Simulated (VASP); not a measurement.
## YSb in VASP 6.6.1, single-point calculation

INCAR

```
NBANDS = 15
LDAUTYPE = 2
LDAUJ = 0 0
ISIF = 2
LCHARG = .FALSE.
NELM = 93
SIGMA = 0.02
NSW = 0
LDAUL = 2 -1
ISMEAR = -1
GGA = PE
ENCUT = 520
LASPH = .TRUE.
IBRION = -1
LREAL = Auto
LMAXMIX = 4
EDIFF = 1E-7
PREC = Accurate
LDAU = .TRUE.
LWAVE = .FALSE.
LDAUU = 4.0 0
```

KPOINTS

```
KPOINTS created by Atomic Simulation Environment
0
Gamma
6 6 6
0 0 0
```

POSCAR

```
Y  Sb
 1.0000000000000000
     0.0790763205000000    3.4682596704000002    3.4682596704000002
     3.4682596704000002    0.0790763205000000    3.4682596704000002
     3.5473359909000002    3.5473359909000002    0.0000000000000000
 Y   Sb
   1   1
Cartesian
 -0.0000000000000000 -0.0000000000000000  0.0349567355184107
  1.7736679954500001  1.7736679954500001  1.6991730996815892
```

The recommended PBE PAW datasets give the neutral cell 16 valence electrons.

Command

```
mpirun -np 1 vasp_std
```

OSZICAR

```
N       E                     dE             d eps       ncg     rms          rms(c)
DAV:   1     0.541676201219E+02    0.54168E+02   -0.67731E+03  1380   0.914E+02
DAV:   2    -0.810526924343E+01   -0.62273E+02   -0.58144E+02  1786   0.183E+02
DAV:   3    -0.117820034066E+02   -0.36767E+01   -0.36262E+01  2180   0.338E+01
DAV:   4    -0.119407761461E+02   -0.15877E+00   -0.15866E+00  1782   0.708E+00
DAV:   5    -0.119441404343E+02   -0.33643E-02   -0.33641E-02  2143   0.937E-01    0.240E+01
DAV:   6    -0.105725334810E+02    0.13716E+01   -0.19250E+00  1744   0.664E+00    0.192E+01
DAV:   7    -0.104425811530E+02    0.12995E+00   -0.17002E+00  1794   0.633E+00    0.694E+00
DAV:   8    -0.104246001443E+02    0.17981E-01   -0.48354E-01  1625   0.370E+00    0.664E-01
DAV:   9    -0.104147862082E+02    0.98139E-02   -0.27924E-02  1548   0.104E+00    0.395E-01
DAV:  10    -0.104143627349E+02    0.42347E-03   -0.53481E-03  1899   0.395E-01    0.388E-01
DAV:  11    -0.104144009355E+02   -0.38201E-04   -0.54043E-04  1444   0.195E-01    0.556E-02
DAV:  12    -0.104143999155E+02    0.10201E-05   -0.22159E-05  2061   0.363E-02    0.462E-02
DAV:  13    -0.104144062453E+02   -0.63298E-05   -0.64830E-05  2235   0.421E-02    0.197E-02
DAV:  14    -0.104144038945E+02    0.23508E-05   -0.66020E-06  1597   0.172E-02    0.137E-02
DAV:  15    -0.104144032014E+02    0.69310E-06   -0.33221E-06  2197   0.968E-03    0.614E-03
DAV:  16    -0.104144032300E+02   -0.28692E-07   -0.14571E-07  1551   0.251E-03
   1 F= -.10414403E+02 E0= -.10414403E+02  d E =-.123414E-12
```

From OUTCAR

```
k-points           NKPTS =     46   k-points in BZ     NKDIM =     46   number of bands    NBANDS=     15

   NELECT =      16.0000    total number of electrons

   dimension x,y,z NGX =    36 NGY =   36 NGZ =   40
   dimension x,y,z NGXF=    72 NGYF=   72 NGZF=   80

  energy-cutoff  :      520.00
  volume of cell :       83.39
      direct lattice vectors                 reciprocal lattice vectors
     0.079076321  3.468259670  3.468259670    -0.147528165  0.147528165  0.144164523
     3.468259670  0.079076321  3.468259670     0.147528165 -0.147528165  0.144164523
     3.547335991  3.547335991  0.000000000     0.140950843  0.140950843 -0.144164523

 k-points in reciprocal lattice and weights: KPOINTS created by Atomic Simulation Env
   0.00000000  0.00000000  0.00000000       0.005
   0.16666667 -0.00000000  0.00000000       0.019
   0.33333333  0.00000000  0.00000000       0.019
   0.50000000 -0.00000000  0.00000000       0.009
   0.16666667  0.16666667  0.00000000       0.009
   0.33333333  0.16666667  0.00000000       0.019
   0.50000000  0.16666667  0.00000000       0.019
  -0.33333333  0.16666667  0.00000000       0.019
   ...

 E-fermi :   2.4878

 k-point     1 :       0.0000    0.0000    0.0000
  band No.  band energies     occupation
      1     -41.4341      2.00000
      2     -21.3380      2.00000
      3     -21.3362      2.00000
      4     -21.3340      2.00000
      5      -6.0968      2.00000
      6       1.4455      2.00000
      7       1.5481      2.00000
      8       1.6708      2.00000
      9       4.4846      0.00000
     10       5.3030      0.00000
     11       5.3207      0.00000
     12       8.1446      0.00000
     13       8.2313      0.00000
     14       8.2459      0.00000
     15       8.6501      0.00000

 k-point     2 :       0.1667   -0.0000    0.0000
  band No.  band energies     occupation
      1     -41.4338      2.00000
      2     -21.3452      2.00000
      3     -21.3378      2.00000
      4     -21.3351      2.00000
      5      -5.9558      2.00000
      6       1.0639      2.00000
      7       1.5081      2.00000
      8       1.6319      2.00000
      9       5.1524      0.00000
     10       5.1784      0.00000
     11       5.3417      0.00000
     12       7.2117      0.00000
     13       7.9761      0.00000
     14       8.2275      0.00000
     15       8.4975      0.00000

 k-point     3 :       0.3333    0.0000    0.0000
  band No.  band energies     occupation
      1     -41.4333      2.00000
      2     -21.3602      2.00000
      3     -21.3403      2.00000
      4     -21.3372      2.00000
      5      -5.6498      2.00000
      6       0.3426      2.00000
      7       1.6161      2.00000
      8       1.6866      2.00000
      9       5.1289      0.00000
     10       5.2567      0.00000
     11       5.4890      0.00000
     12       6.4667      0.00000
     13       7.0336      0.00000
     14       7.3075      0.00000
     15       8.9415      0.00000

 ...

  Total        1.5286160      1.5286160      1.4924054     -0.1597156      0.0000000      0.0000000
  in kB       29.3677043     29.3677043     28.6720277     -3.0684497      0.0000000      0.0000000
  external PRESSURE =      29.1358121 kB  Pullay stress =       0.0000000 kB

 POSITION                                       TOTAL-FORCE (eV/Angst)
 -----------------------------------------------------------------------------------
      3.54734      3.54734      0.03496        -0.000000     -0.000000      0.050384
      1.77367      1.77367      1.69917         0.000000      0.000000     -0.050384
 -----------------------------------------------------------------------------------
    total drift:                               -0.000002     -0.000002     -0.000811

  FREE ENERGIE OF THE ION-ELECTRON SYSTEM (eV)
  ---------------------------------------------------
  free  energy   TOTEN  =       -10.4144032300 eV

  energy  without entropy=      -10.4144032300  energy(sigma->0) =      -10.41440323
```

It converged. Results: gap between bands v and c on the k mesh 1.41 eV; least direct gap on the k mesh 1.41 eV; pressure 2.9 GPa; largest force 0.05 eV/Å. Band v is the last that the valence electrons fill when counted band by band, and c is the next.

On sound settings PBE gives a gap of 1.30 eV on its mesh and a pressure of 0.2 GPa for the intended cell.

The run took about 2.4 min on one core of a shared host (Intel Xeon Platinum 8488C) and held 0.23 GiB at most.
